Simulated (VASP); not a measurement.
Computed with r2SCAN meta-GGA, VASP's PBE PAW potentials (set 64) (plane waves; VASP 6.6.1).

VASP ran on this input.

**INCAR**
```
ALGO  =  Normal
EDIFF  =  1E-6
EDIFFG  =  -0.02
ENCUT  =  400
IBRION  =  2
ISIF  =  3
ISMEAR  =  0
LASPH  =  .True.
LCHARG  =  .False.
LMAXMIX  =  4
LMIXTAU  =  .True.
LREAL  =  .False.
LWAVE  =  .False.
METAGGA  =  R2SCAN
NELM  =  100
NSW  =  60
PREC  =  Accurate
SIGMA  =  0.05
SYSTEM  =  MgSe
```

File POSCAR:
```
MgSe
1
    4.2174349283     0.0000000000     0.0000000000
   -2.1087174641     3.6524055261    -0.0000000000
    0.0000000000    -0.0000000000     6.7965927673
Mg Se
2 2
Direct
  0.6666670000   0.3333330000   0.4982070978
  0.3333330000   0.6666670000   0.9982070978
  0.6666670000   0.3333330000   0.8767929022
  0.3333330000   0.6666670000   0.3767929022
```

### KPOINTS
```
Automatic
0
gamma
 6 6 3
0 0 0
```

POTCAR, in this order: Mg Se (PBE.64 set). Program: vasp_std.

What VASP printed:

File OSZICAR:
```
       N       E                     dE             d eps       ncg     rms          rms(c)
DAV:   1     0.315849684013E+02    0.31585E+02   -0.51595E+03   336   0.877E+02
DAV:   2    -0.403110911881E+02   -0.71896E+02   -0.66858E+02   496   0.150E+02
DAV:   3    -0.456870926393E+02   -0.53760E+01   -0.53581E+01   424   0.470E+01
DAV:   4    -0.457464875278E+02   -0.59395E-01   -0.59385E-01   404   0.606E+00
DAV:   5    -0.457472106853E+02   -0.72316E-03   -0.72312E-03   424   0.675E-01    0.475E+00
DAV:   6    -0.439478902672E+02    0.17993E+01   -0.24646E+00   336   0.888E+00    0.330E+00
DAV:   7    -0.421922952792E+02    0.17556E+01   -0.26060E-01   336   0.418E+00    0.173E+00
DAV:   8    -0.430344524673E+02   -0.84216E+00   -0.11453E+00   368   0.717E+00    0.841E-01
DAV:   9    -0.427320213077E+02    0.30243E+00   -0.17318E-01   348   0.417E+00    0.382E-01
DAV:  10    -0.429971789535E+02   -0.26516E+00   -0.13405E-01   336   0.376E+00    0.976E-02
DAV:  11    -0.428119293862E+02    0.18525E+00   -0.23052E-02   344   0.176E+00    0.166E-01
DAV:  12    -0.428110714737E+02    0.85791E-03   -0.15096E-03   428   0.400E-01    0.173E-01
DAV:  13    -0.428078009596E+02    0.32705E-02   -0.23276E-03   344   0.619E-01    0.935E-02
DAV:  14    -0.428133823934E+02   -0.55814E-02   -0.43136E-03   352   0.770E-01    0.383E-02
DAV:  15    -0.428132373724E+02    0.14502E-03   -0.24070E-04   364   0.161E-01    0.121E-02
DAV:  16    -0.428132661982E+02   -0.28826E-04   -0.17046E-05   388   0.498E-02    0.105E-02
DAV:  17    -0.428133622560E+02   -0.96058E-04   -0.13259E-05   352   0.351E-02    0.111E-02
DAV:  18    -0.428134458448E+02   -0.83589E-04   -0.56477E-05   352   0.830E-02    0.485E-03
DAV:  19    -0.428134499587E+02   -0.41139E-05   -0.13478E-06   360   0.108E-02    0.246E-03
DAV:  20    -0.428134546451E+02   -0.46864E-05   -0.39302E-07   220   0.637E-03    0.248E-03
DAV:  21    -0.428134519978E+02    0.26473E-05   -0.11617E-06   232   0.995E-03    0.489E-04
DAV:  22    -0.428134558416E+02   -0.38439E-05   -0.14147E-07   192   0.335E-03    0.407E-04
DAV:  23    -0.428134551448E+02    0.69680E-06   -0.35530E-08   188   0.162E-03
   1 F= -.42813455E+02 E0= -.42813455E+02  d E =-.428135E+02
       N       E                     dE             d eps       ncg     rms          rms(c)
DAV:   1    -0.428135723511E+02   -0.11651E-03   -0.53041E-03   364   0.457E-01    0.441E-02
DAV:   2    -0.428135591026E+02    0.13248E-04   -0.17785E-04   388   0.100E-01    0.208E-02
DAV:   3    -0.428135217994E+02    0.37303E-04   -0.22820E-05   404   0.345E-02    0.958E-03
DAV:   4    -0.428135402897E+02   -0.18490E-04   -0.14372E-05   372   0.292E-02    0.393E-03
DAV:   5    -0.428135028810E+02    0.37409E-04   -0.47866E-06   356   0.248E-02    0.719E-04
DAV:   6    -0.428135403740E+02   -0.37493E-04   -0.45793E-06   352   0.223E-02    0.148E-03
DAV:   7    -0.428135360329E+02    0.43410E-05   -0.67793E-08   200   0.267E-03    0.124E-03
DAV:   8    -0.428135366855E+02   -0.65259E-06   -0.11441E-07   184   0.385E-03
   2 F= -.42813537E+02 E0= -.42813537E+02  d E =-.815407E-04
```

File OUTCAR:
```
------------------------ aborting loop because EDIFF is reached ----------------------------------------
  FORCE on cell =-STRESS in cart. coord.  units (eV):
  Direction    XX          YY          ZZ          XY          YZ          ZX
  --------------------------------------------------------------------------------------
  Total       -0.0018706     -0.0018706      0.0013423     -0.0000000     -0.0000000     -0.0000000
  in kB       -0.0286178     -0.0286178      0.0205364     -0.0000000     -0.0000000     -0.0000000
  external PRESSURE =      -0.0122330 kB  Pullay stress =       0.0000000 kB
  volume of cell :      104.72
      direct lattice vectors                 reciprocal lattice vectors
     4.216018502 -0.000000000  0.000000000     0.237190610  0.136942072 -0.000000000
    -2.108009251  3.651178865  0.000000000     0.000000000  0.273884145 -0.000000000
     0.000000000  0.000000000  6.803216733    -0.000000000 -0.000000000  0.146989290
 POSITION                                       TOTAL-FORCE (eV/Angst)
 -----------------------------------------------------------------------------------
      2.10801      1.21706      3.38868        -0.000000     -0.000000      0.000706
     -0.00000      2.43412      6.79028        -0.000000     -0.000000      0.000706
      2.10801      1.21706      5.96575         0.000000      0.000000     -0.000706
     -0.00000      2.43412      2.56414        -0.000000     -0.000000     -0.000706
 -----------------------------------------------------------------------------------
    total drift:                               -0.000746      0.000430     -0.011389
  FREE ENERGIE OF THE ION-ELECTRON SYSTEM (eV)
  ---------------------------------------------------
  free  energy   TOTEN  =       -42.8135366855 eV

  energy  without entropy=      -42.8135366855  energy(sigma->0) =      -42.81353669

 reached required accuracy - stopping structural energy minimisation
```
(Selected blocks of OUTCAR.)

### CONTCAR
```
MgSe
   1.00000000000000
     4.2160185020169116   -0.0000000000000194    0.0000000000000000
    -2.1080092509584896    3.6511788652188502    0.0000000000000000
     0.0000000000000000    0.0000000000000000    6.8032167333109097
  Mg              Se
     2     2
Direct
     0.6666669999999968    0.3333330000000032    0.4980989705240877
     0.3333330000000032    0.6666669999999968    0.9980989705240877
     0.6666669999999968    0.3333330000000032    0.8769010294759123
     0.3333330000000032    0.6666669999999968    0.3769010294759123
```

The structure comes from a computed database's MgSe entry (P6_3mc); how it stands against other phases isn't given here. This run relaxes it. Symmetry was kept, so distortions that lower it aren't found. The start is the result of an earlier pass.
